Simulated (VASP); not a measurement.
VASP runs on Ni3Sn (space group Pmmn) share one base input (PBEsol GGA, plane waves, VASP's PBE PAW potentials (set 64)) and change the settings named in each case.

File KPOINTS:
```
Automatic mesh
0
Gamma
4 3 4
0 0 0
```

File POSCAR:
```
Ni3Sn
1
    4.1909020000     0.0000000000     0.0000000000
    0.0000000000     5.2359940000     0.0000000000
    0.0000000000     0.0000000000     4.4613910000
Ni Sn
6 2
Direct
  0.5000000000   0.7481500000   0.8310500000
  0.5000000000   0.2518500000   0.8310500000
  0.0000000000   0.7518500000   0.1689500000
  0.0000000000   0.2481500000   0.1689500000
  0.0000000000   0.5000000000   0.6957000000
  0.5000000000   0.0000000000   0.3043000000
  0.5000000000   0.5000000000   0.3296900000
  0.0000000000   0.0000000000   0.6703100000
```

INCAR:
```
ALGO = Normal
EDIFF = 1E-6
ENCUT = 300
GGA = PS
ISIF = 2
ISMEAR = 0
LASPH = .True.
LCHARG = .False.
LMAXMIX = 4
LREAL = .False.
LWAVE = .False.
NELM = 100
PREC = Accurate
SIGMA = 0.272
SYSTEM = Ni3Sn
```

POTCAR, in this order: Ni Sn_d (PBE.64 set). Program: vasp_std.

```tsv
change	E (eV/atom)	P (GPa)	−TS (eV)
base run	-5.8944	2.76	-0.1792
GGA removed, POTCAR Ni Sn_d (LDA.64 set)	-6.3026	-3.37	-0.1755
GGA_COMPAT = .FALSE., LNONCOLLINEAR = .TRUE., LSORBIT = .TRUE., MAGMOM = 0.0 0.0 0.0 0.0 0.0 0.0 0.0 0.0 0.0 0.0 0.0 0.0 0.0 0.0 0.0 0.0 0.0 0.0 0.0 0.0 0.0 0.0 0.0 0.0, program vasp_ncl	-5.9136	2.78	-0.1802
KPOINTS 5×4×4 Γ-centred mesh	-5.8894	2.97	-0.2123
```
 Energies of different potentials or functionals have different zeros.

The structure comes from a computed database's Ni3Sn entry; how it stands against other phases isn't given here. The cell was not relaxed at this level. The run is not spin-polarised, so no magnetic state was tried.
